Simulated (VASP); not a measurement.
Here is the system:

```yaml
crystal:
  lattice:
    - [-1.59869, 1.59869, 1.59869]
    - [1.59869, -1.59869, 1.59869]
    - [1.59869, 1.59869, -1.59869]
  atoms:
    - { symbol: Nb, position: [0.00000, 0.00000, 0.00000] }
```

All values below come from PBE GGA with D3 dispersion (Becke-Johnson damping), VASP's PBE PAW potentials (set 64) (plane waves; VASP). Numerical set-up: 520 eV cut-off, 16×16×16 Γ-centred mesh, first-order Methfessel-Paxton smearing of 0.10 eV, potentials Nb_sv.

**Question.** The job: Nb (bcc), 1 atom, PBE-D3(BJ), static run, 520 eV, 16×16×16 Γ-centred mesh. Roughly how much core time does it take on a busy server core?

**Answer.** About 20 core-seconds (one run on a shared machine, a rough figure). It had 145 irreducible k-points, 10 bands, up to 466 plane waves and 14 electronic steps.

The compound is Nb in the bcc structure. This cell is one point of a volume scan, at 0.94 of the reference volume.
